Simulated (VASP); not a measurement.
# AlAg2 (Fd-3m) in VASP: single point with r2SCAN

Aim: the single point of AlAg2 with r2SCAN.

Everything below comes from runs of VASP 6.6.1. Logs are shortened: lines on timing, memory, paths and dates and some standing lists are left out, and cuts for length are marked.

## 1. The cell of the first run

Symmetry: Fd-3m, No. 227, cubic system. The conventional cell has a = 7.597 Å, b = 7.597 Å, c = 7.597 Å, α = 90.00°, β = 90.00°, γ = 90.00°. Within 3.5 Å of Ag (site symmetry -3m) lie 6 Ag at 2.69 Å and 6 Al at 3.15 Å. Within 4.1 Å of Al (site symmetry -43m) lie 12 Ag at 3.15 Å and 4 Al at 3.29 Å.

## 2. Single point, r2SCAN

Contents of POSCAR:

```
AlAg2
1.0
    0.0000000000      3.7987170000      3.7987170000
    3.7987170000      0.0000000000      3.7987170000
    3.7987170000      3.7987170000      0.0000000000
Ag Al
4 2
Direct
    0.6250000000      0.6250000000      0.6250000000
    0.1250000000      0.6250000000      0.6250000000
    0.6250000000      0.6250000000      0.1250000000
    0.6250000000      0.1250000000      0.6250000000
    0.0000000000      0.0000000000      0.0000000000
    0.2500000000      0.2500000000      0.2500000000
```

Contents of INCAR.step1:

```
  PREC = Accurate
  ENCUT = 550
  ISMEAR = -1
  SIGMA = 0.1
  LREAL = F
  LASPH = T
  NELM = 120
  NBANDS = 34
  GGA = PE
  ALGO = Normal
  EDIFF = 1E-5
  LWAVE = T
  LCHARG = F
  GGA_COMPAT = F
```

Contents of INCAR.step2:

```
  PREC = Accurate
  ENCUT = 550
  EDIFF = 1E-6
  ISMEAR = -1
  SIGMA = 0.1
  LREAL = F
  LASPH = T
  NELM = 120
  ALGO = Normal
  ISIF = 2
  LWAVE = F
  LCHARG = F
  METAGGA = R2SCAN
  LMIXTAU = T
  NBANDS = 34
  ISTART = 1
  GGA_COMPAT = F
```

Contents of KPOINTS:

```
Automatic mesh
0
Gamma
  8 8 8
```

Potentials or basis: VASP PAW PBE potentials, release 64 (Ag, Al).

On the command line:

```sh
cat potpaw_PBE.64/Ag/POTCAR potpaw_PBE.64/Al/POTCAR > POTCAR
cp INCAR.step1 INCAR
mpirun -np 1 vasp_std > vasp.out
cp INCAR.step2 INCAR
mpirun -np 1 vasp_std > vasp.out
```

OUTCAR:

```text
PREC = Accurate
   ENCUT = 550
   EDIFF = 1E-6
   ISMEAR = -1
   LREAL = F
   LASPH = T
   NELM = 120
   ISIF = 2
   METAGGA = R2SCAN
   ISTART = 1

 ion  position               nearest neighbor table
   1  0.625  0.625  0.625-   2 2.69   3 2.69   4 2.69   3 2.69   4 2.69   2 2.69   6 3.15   5 3.15
                             6 3.15   5 3.15   6 3.15   5 3.15
   2  0.125  0.625  0.625-   1 2.69   3 2.69   4 2.69   1 2.69   3 2.69   4 2.69   5 3.15   6 3.15
                             5 3.15   5 3.15   6 3.15   6 3.15
   3  0.625  0.625  0.125-   1 2.69   1 2.69   2 2.69   4 2.69   4 2.69   2 2.69   6 3.15   5 3.15
                             6 3.15   5 3.15   6 3.15   5 3.15
   4  0.625  0.125  0.625-   1 2.69   3 2.69   1 2.69   2 2.69   3 2.69   2 2.69   5 3.15   6 3.15
                             5 3.15   6 3.15   6 3.15   5 3.15
   5  0.000  0.000  0.000-   1 3.15   3 3.15   4 3.15   1 3.15   2 3.15   3 3.15   1 3.15   2 3.15
                             4 3.15   2 3.15   3 3.15   4 3.15   6 3.29   6 3.29   6 3.29   6 3.29
   6  0.250  0.250  0.250-   2 3.15   3 3.15   4 3.15   1 3.15   2 3.15   4 3.15   1 3.15   2 3.15
                             3 3.15   1 3.15   3 3.15   4 3.15   5 3.29   5 3.29   5 3.29   5 3.29

  LATTYP: Found a face centered cubic cell.
 ALAT       =     7.5974340000

  Lattice vectors:

 A1 = (   0.0000000000,   3.7987170000,   3.7987170000)
 A2 = (   3.7987170000,   0.0000000000,   3.7987170000)
 A3 = (   3.7987170000,   3.7987170000,   0.0000000000)

Analysis of symmetry for initial positions (statically):
=====================================================================
 Subroutine PRICEL returns:
 Original cell was already a primitive cell.

 Routine SETGRP: Setting up the symmetry group for a
 face centered cubic supercell.

 Subroutine GETGRP returns: Found 48 space group operations
 (whereof 24 operations were pure point group operations)
 out of a pool of 48 trial point group operations.

The static configuration has the point symmetry T_d .
 The point group associated with its full space group is O_h .

Analysis of symmetry for dynamics (positions and initial velocities):
=====================================================================
 Subroutine PRICEL returns:
 Original cell was already a primitive cell.

 Routine SETGRP: Setting up the symmetry group for a
 face centered cubic supercell.

 Subroutine GETGRP returns: Found 48 space group operations
 (whereof 24 operations were pure point group operations)
 out of a pool of 48 trial point group operations.

The dynamic configuration has the point symmetry T_d .
 The point group associated with its full space group is O_h .

 Subroutine INISYM returns: Found 48 space group operations
 (whereof 24 operations are pure point group operations),
 and found     1 'primitive' translations

----------------------------------------------------------------------------------------

                                     Primitive cell

  volume of cell :     109.6329

  direct lattice vectors                    reciprocal lattice vectors
     0.000000000  3.798717000  3.798717000    -0.131623388  0.131623388  0.131623388
     3.798717000  0.000000000  3.798717000     0.131623388 -0.131623388  0.131623388
     3.798717000  3.798717000  0.000000000     0.131623388  0.131623388 -0.131623388

  length of vectors
     5.372197101  5.372197101  5.372197101     0.227978395  0.227978395  0.227978395

  position of ions in fractional coordinates (direct lattice)
     0.625000000  0.625000000  0.625000000
     0.125000000  0.625000000  0.625000000
     0.625000000  0.625000000  0.125000000
     0.625000000  0.125000000  0.625000000
     0.000000000  0.000000000  0.000000000
     0.250000000  0.250000000  0.250000000

  ion indices of the primitive-cell ions
   primitive index   ion index
                 1           1
                 2           2
                 3           3
                 4           4
                 5           5
                 6           6

----------------------------------------------------------------------------------------

 KPOINTS: Automatic mesh

Automatic generation of k-mesh.
 Grid dimensions read from file:
 generate k-points for:    8    8    8

 Generating k-lattice:

  Cartesian coordinates                     Fractional coordinates (reciprocal lattice)
    -0.016452923  0.016452923  0.016452923     0.125000000  0.000000000  0.000000000
     0.016452923 -0.016452923  0.016452923     0.000000000  0.125000000  0.000000000
     0.016452923  0.016452923 -0.016452923     0.000000000  0.000000000  0.125000000

  Length of vectors
     0.028497299  0.028497299  0.028497299

  Shift w.r.t. Gamma in fractional coordinates (k-lattice)
     0.000000000  0.000000000  0.000000000

 Subroutine IBZKPT returns following result:
 ===========================================

 Found     29 irreducible k-points:

 Following reciprocal coordinates:
            Coordinates               Weight
  0.000000  0.000000  0.000000      1.000000
  0.125000  0.000000  0.000000      8.000000
  0.250000  0.000000  0.000000      8.000000
  0.375000  0.000000  0.000000      8.000000
  0.500000  0.000000  0.000000      4.000000
  0.125000  0.125000  0.000000      6.000000
[... 16 lines left out ...]
  0.500000  0.250000  0.125000     48.000000
 -0.375000  0.250000  0.125000     24.000000
 [... further k-points ...]
   k-points           NKPTS =     29   k-points in BZ     NKDIM =     29   number of bands    NBANDS=     34
   number of dos      NEDOS =    301   number of ions     NIONS =      6
   total plane-waves  NPLWV =  74088
   dimension x,y,z NGX =    42 NGY =   42 NGZ =   42
   dimension x,y,z NGXF=    84 NGYF=   84 NGZF=   84
   ions per type =               4   2
   NGX,Y,Z   is equivalent  to a cutoff of  13.00, 13.00, 13.00 a.u.
   NGXF,Y,Z  is equivalent  to a cutoff of  25.99, 25.99, 25.99 a.u.
 SYSTEM =  unknown system
   PREC   = accura    normal or accurate (medium, high low for compatibility)
   ISTART =      1    job   : 0-new  1-cont  2-samecut
   ICHARG =      0    charge: 1-file 2-atom 10-const
   ISPIN  =      1    spin polarized calculation?
   LNONCOLLINEAR =      F non collinear calculations
   LSORBIT =      F    spin-orbit coupling
   LASPH  =      T    aspherical Exc in radial PAW
   ENCUT  =  550.0 eV  40.42 Ry    6.36 a.u.  10.27 10.27 10.27*2*pi/ulx,y,z
   NELM   =    120;   NELMIN=  2; NELMDL=  0     # of ELM steps
   EDIFF  = 0.1E-05   stopping-criterion for ELM
   LREAL  =      F    real-space projection
   EDIFFG = 0.1E-04   stopping-criterion for IOM
   NSW    =      0    number of steps for IOM
   IBRION =     -1    ionic relax: 0-MD 1-quasi-New 2-CG
   NFREE  =      0    steps in history (QN), initial steepest desc. (CG)
   ISIF   =      2    stress and relaxation
   ISYM   =      2    0-nonsym 1-usesym 2-fastsym
   POTIM  = 0.5000    time-step for ionic-motion
   TEBEG  =    0.0;   TEEND  =   0.0 temperature during run
   PSTRESS=    0.0 pullay stress
   NELECT =      50.0000    total number of electrons
   NUPDOWN=      -1.0000    fix difference up-down
   EMIN   =  10.00;   EMAX   =-10.00  energy-range for DOS
   EFERMI =   0.00;   METHOD = LEGACY
   ISMEAR =    -1;   SIGMA  =   0.10  broadening in eV -4-tet -1-fermi 0-gaus
   EFERMI_NEDOS =   21; number of points for ismear=-14 and -15
   IALGO  =     38    algorithm
   IMIX   =      4    mixing-type and parameters
     AMIX     =   0.40;   BMIX     =  1.00
     AMIX_MAG =   1.60;   BMIX_MAG =  1.00
  volume/ion in A,a.u.               =      18.27       123.31
  Fermi-wavevector in a.u.,A,eV,Ry     =   1.260137  2.381314 21.605320  1.587946
  Thomas-Fermi vector in A             =   2.393662
   LORBIT       =      0    0 simple, 1 ext, 2 COOP (PROOUT), +10 PAW based schemes
   METAGGA = R2SCAN    functional components
   LHFCALC =     F    Hartree Fock is set to
   AEXX    =    0.0000 exact exchange contribution
   IVDW    =     0    specifies the selected vdW correction
   LEPSILON=     F    determine dielectric tensor
   LRPA    =     F    only Hartree local field effects (RPA)
 non-spin polarized calculation
  energy-cutoff  :      550.00
  volume of cell :      109.63
 maximum number of plane-waves:      3250
 NGX is ok and might be reduce to    42
   NGX = 21   NGY = 21   NGZ = 21

 number of electron      50.0000001 magnetization

 Free energy of the ion-electron system (eV)
  ---------------------------------------------------
  ext. energy  EPLUGINS =         0.00000000
  ---------------------------------------------------
  free energy    TOTEN  =       -97.43673079 eV

  energy without entropy =      -97.35164250  energy(sigma->0) =      -97.39418665

 E-fermi :   7.4658     XC(G=0): -11.9684

 val. band max:        7.4540675064   @ k =   0.5000   0.2500   0.1250
 cond. band min:       7.5013310124   @ k =   0.2500   0.1250   0.0000
 fundamental gap:      0.0472635059
 Fermi energy:         7.4658002008

 k-point     1 :       0.0000    0.0000    0.0000
  band No.  band energies     occupation
      1      -1.6087      2.00000
      2      -0.3544      2.00000
      3       0.7975      2.00000
      4       0.7975      2.00000
      5       0.7975      2.00000
      6       1.3899      2.00000
[... 26 lines left out ...]
     33      13.4472      0.00000
     34      13.4472      0.00000

 k-point     2 :       0.1250    0.0000    0.0000
  band No.  band energies     occupation
      1      -1.4712      2.00000
      2      -0.2761      2.00000
      3       0.8054      2.00000
      4       0.8634      2.00000
      5       0.8634      2.00000
      6       1.3866      2.00000
[... 26 lines left out ...]
     33      13.9226      0.00000
     34      13.9226      0.00000
[... 775 lines left out ...]
     33      14.1675      0.00000
     34      14.8030      0.00000

 k-point    24 :      -0.3750    0.2500    0.1250
  band No.  band energies     occupation
      1       0.3753      2.00000
      2       0.4486      2.00000
      3       0.6763      2.00000
      4       1.2715      2.00000
      5       1.2833      2.00000
      6       1.4892      2.00000
[... 26 lines left out ...]
     33      14.7870      0.00000
     34      15.6854      0.00000

 [... further k-points ...]

------------------------ aborting loop because EDIFF is reached ----------------------------------------

  FORCE on cell =-STRESS in cart. coord.  units (eV):
  Direction    XX          YY          ZZ          XY          YZ          ZX
  --------------------------------------------------------------------------------------
  -------------------------------------------------------------------------------------
  Total        0.0560779      0.0560779      0.0560779      0.0000000      0.0000000      0.0000000
  in kB        0.8195243      0.8195243      0.8195243      0.0000000      0.0000000      0.0000000
  external PRESSURE =       0.8195243 kB  Pullay stress =       0.0000000 kB

 VOLUME and BASIS-vectors are now :
 -----------------------------------------------------------------------------
  energy-cutoff  :      550.00
  volume of cell :      109.63
      direct lattice vectors                 reciprocal lattice vectors
     0.000000000  3.798717000  3.798717000    -0.131623388  0.131623388  0.131623388
     3.798717000  0.000000000  3.798717000     0.131623388 -0.131623388  0.131623388
     3.798717000  3.798717000  0.000000000     0.131623388  0.131623388 -0.131623388

 POSITION                                       TOTAL-FORCE (eV/Angst)
 -----------------------------------------------------------------------------------
      4.74840      4.74840      4.74840        -0.000000     -0.000000      0.000000
      4.74840      2.84904      2.84904        -0.000000     -0.000000     -0.000000
      2.84904      2.84904      4.74840        -0.000000     -0.000000     -0.000000
      2.84904      4.74840      2.84904        -0.000000     -0.000000      0.000000
      0.00000      0.00000      0.00000        -0.000000      0.000000     -0.000000
      1.89936      1.89936      1.89936         0.000000     -0.000000      0.000000
 -----------------------------------------------------------------------------------
    total drift:                                0.000000      0.000000      0.000000

  FREE ENERGIE OF THE ION-ELECTRON SYSTEM (eV)
  ---------------------------------------------------
  free  energy   TOTEN  =       -97.4367307932 eV

  energy  without entropy=      -97.3516425009  energy(sigma->0) =      -97.39418665
```

It took 6.4 min on 1 thread of Intel Xeon 8481C, shared host; peak memory 0.34 GiB.

Results:

| Quantity | Value |
| --- | --- |
| Free energy | -97.4367 eV |
| Pressure | 0.1 GPa |
| Band gap on the k mesh | zero (bands 25 and 26 overlap by 2.39 eV) |

Caveat: the PAW data sets were made with another functional, which shifts forces and pressure a little.

The gap in the log of VASP goes by the Fermi energy; the results here count the filled bands.